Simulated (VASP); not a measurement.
These are optB88-vdW, VASP's PBE PAW potentials (set 64) (plane waves; VASP) values and carry that method's errors.

VASP ran on this input.

File KPOINTS:
```
k-points along high-symmetry lines
15
Line-mode
Reciprocal
  0.000000   0.000000   0.000000 ! GAMMA
  0.500000   0.000000   0.500000 ! X

  0.500000   0.000000   0.500000 ! X
  0.625000   0.250000   0.625000 ! U

  0.375000   0.375000   0.750000 ! K
  0.000000   0.000000   0.000000 ! GAMMA

  0.000000   0.000000   0.000000 ! GAMMA
  0.500000   0.500000   0.500000 ! L

  0.500000   0.500000   0.500000 ! L
  0.500000   0.250000   0.750000 ! W

  0.500000   0.250000   0.750000 ! W
  0.500000   0.000000   0.500000 ! X
```

**INCAR**
```
ALGO = Normal   ! blocked Davidson
PARAM1 = 0.1833333333
LWAVE = F
LCHARG = F
SIGMA = 0.05   ! width (eV)
LMAXMIX = 4   ! l cut-off of mixed one-centre charges
LORBIT = 11   ! lm-projected
AGGAC = 0.0
LREAL = F   ! projection in real space or not
ENCUT = 520   ! plane-wave cut-off (eV)
LUSE_VDW = T
GGA = BO
NELM = 100   ! most electronic steps
SYSTEM = Cu
ICHARG = 11
LASPH = T
PREC = Accurate
EDIFF = 1E-7   ! SCF stop (eV)
ISMEAR = 0
PARAM2 = 0.22
```

**POSCAR**
```
Cu
1.0
  0.0000000000   1.8140301518   1.8140301518
  1.8140301518   0.0000000000   1.8140301518
  1.8140301518   1.8140301518   0.0000000000
Cu
1
Cartesian
  0.0000000000   0.0000000000   0.0000000000
```

POTCAR, in this order: Cu (PBE.64 set). Program: vasp_std. Read from the step before: CHGCAR.

Output

OUTCAR:
```
 ion  position               nearest neighbor table
   1  0.000  0.000  0.000-
  LATTYP: Found a face centered cubic cell.
 ALAT       =     3.6280603036
 Subroutine PRICEL returns:
 Original cell was already a primitive cell.
 Subroutine GETGRP returns: Found 48 space group operations
The static configuration has the point symmetry O_h .
The dynamic configuration has the point symmetry O_h .
 Subroutine INISYM returns: Found 48 space group operations
   k-points           NKPTS =     90   k-points in BZ     NKDIM =     90   number of bands    NBANDS=      9
   number of dos      NEDOS =    301   number of ions     NIONS =      1
   total plane-waves  NPLWV =   8000
   dimension x,y,z NGX =    20 NGY =   20 NGZ =   20
   dimension x,y,z NGXF=    40 NGYF=   40 NGZF=   40
   ions per type =               1
   PREC   = accura    normal or accurate (medium, high low for compatibility)
   ISTART =      0    job   : 0-new  1-cont  2-samecut
   ICHARG =     11    charge: 1-file 2-atom 10-const
   ISPIN  =      1    spin polarized calculation?
   LNONCOLLINEAR =      F non collinear calculations
   LSORBIT =      F    spin-orbit coupling
   INIWAV =      1    electr: 0-lowe 1-rand  2-diag
   ENCUT  =  520.0 eV  38.22 Ry    6.18 a.u.   4.77  4.77  4.77*2*pi/ulx,y,z
   NELM   =    100;   NELMIN=  2; NELMDL= -5     # of ELM steps
...
```

OSZICAR:
```
       N       E                     dE             d eps       ncg     rms          rms(c)
DAV:   1     0.412434879092E+02    0.41243E+02   -0.58087E+03  1644   0.209E+03
DAV:   2    -0.786981459637E+00   -0.42030E+02   -0.39692E+02  1628   0.203E+02
DAV:   3    -0.124228319271E+01   -0.45530E+00   -0.45486E+00  1953   0.292E+01
DAV:   4    -0.124538592551E+01   -0.31027E-02   -0.31025E-02  2009   0.222E+00
DAV:   5    -0.124542154852E+01   -0.35623E-04   -0.35622E-04  2056   0.181E-01
DAV:   6    -0.124542230212E+01   -0.75360E-06   -0.75477E-06  1924   0.259E-02
DAV:   7    -0.124542231971E+01   -0.17596E-07   -0.16898E-07  1912   0.310E-03
   1 F= -.12454223E+01 E0= -.12453539E+01  d E =-.136880E-03
```

**OUTCAR**
```
 val. band max:        8.3563104073   @ k =   0.5000   0.4107   0.5893

 cond. band min:       8.4796660078   @ k =   0.4643   0.0000   0.4643



 k-point     1 :       0.0000    0.0000    0.0000
  band No.  band energies     occupation
      1      -1.9080      2.00000
      2       4.2450      2.00000
      3       4.2450      2.00000
      4       4.2450      2.00000
      5       5.0455      2.00000
      6       5.0455      2.00000
      7      30.0915      0.00000
      8      32.3190      0.00000
      9      32.3190      0.00000

 k-point     2 :       0.0357    0.0000    0.0357
  band No.  band energies     occupation
      1      -1.8464      2.00000
      2       4.2271      2.00000
      3       4.2595      2.00000
      4       4.2595      2.00000
      5       5.0292      2.00000
      6       5.0522      2.00000
      7      29.8538      0.00000
      8      31.6287      0.00000
      9      31.6964      0.00000

 k-point     3 :       0.0714    0.0000    0.0714
  band No.  band energies     occupation
      1      -1.6623      2.00000
      2       4.1746      2.00000
      3       4.3027      2.00000
      4       4.3027      2.00000
      5       4.9817      2.00000
      6       5.0718      2.00000
      7      29.2927      0.00000
      8      30.3746      0.00000
      9      30.3747      0.00000

 k-point     4 :       0.1071    0.0000    0.1071
  band No.  band energies     occupation
      1      -1.3589      2.00000
      2       4.0904      2.00000
      3       4.3739      2.00000
      4       4.3739      2.00000
      5       4.9073      2.00000
      6       5.1035      2.00000
      7      28.6258      0.00000
      8      29.0481      0.00000
      9      29.0482      0.00000

 k-point     5 :       0.1429    0.0000    0.1429
  band No.  band energies     occupation
      1      -0.9421      2.00000
      2       3.9794      2.00000
      3       4.4716      2.00000
      4       4.4716      2.00000
...
```

The density is held fixed in this step, so its total energy and stress have no physical meaning. Cu is a metal: the apparent gap between the printed band edges is an artefact of filling only the k-points on the path, which also makes the Fermi level and the occupations near it unreliable.

The compound is Cu in the fcc structure. It was relaxed first.
